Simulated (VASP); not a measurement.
Calculation: PBEsol GGA, VASP's PBE PAW potentials (set 64) (plane waves; VASP).

A VASP calculation is set up with these files.

File KPOINTS:
```
kpoints
0
G
  6 6 4
```

INCAR:
```
ALGO=Normal
EDIFF=1E-7
EDIFFG=-0.01
ENCUT=480
GGA=PS
IBRION=2
ISIF=2
ISMEAR=0
LASPH=.TRUE.
LCHARG=.FALSE.
LMAXMIX=4
LREAL=.FALSE.
LWAVE=.FALSE.
NELM=100
NSW=30
PREC=Accurate
SIGMA=0.05
SYSTEM=CdI2
```

File POSCAR:
```
CdI2
1.0
  2.0790574366  -3.6010333921   0.0000000000
  2.0790574366   3.6010333921   0.0000000000
  0.0000000000   0.0000000000   6.7507856459
Cd I
1 2
Cart
  2.0790574366  -3.6010333921   0.0000000000
  2.0790574366   1.2003468647   1.6782036727
  2.0790574366  -1.2003468647   5.0725819732
```

POTCAR, in this order: Cd I (PBE.64 set). Program: vasp_std.

Without a dispersion term in the relaxation, distances and binding between the weakly bound layers, chains or molecules are unreliable, and so is what depends on them.

Problem. What does the run give for the energy per atom (σ→0)?

Solution. 
- energy per atom (σ→0): -2.119 eV/atom

File OSZICAR:
```
...
DAV:   2    -0.635564647308E+01   -0.57278E-02   -0.63075E-02   959   0.132E+00    0.261E-01
DAV:   3    -0.635553910003E+01    0.10737E-03   -0.64593E-04   978   0.166E-01    0.177E-01
DAV:   4    -0.635550447240E+01    0.34628E-04   -0.21097E-04   969   0.823E-02    0.519E-02
DAV:   5    -0.635550399932E+01    0.47308E-06   -0.24161E-05   844   0.262E-02    0.199E-02
DAV:   6    -0.635550376475E+01    0.23457E-06   -0.67374E-07  1045   0.637E-03    0.114E-02
DAV:   7    -0.635550361060E+01    0.15415E-06   -0.12991E-06   874   0.612E-03    0.454E-03
DAV:   8    -0.635550358104E+01    0.29565E-07   -0.18561E-07   763   0.249E-03
   3 F= -.63555036E+01 E0= -.63555036E+01  d E =-.136367E-01
```

The compound is CdI2 in the 1T layered structure. This cell was strained or had an atom moved on purpose. Symmetry was kept, so distortions that lower it aren't found.
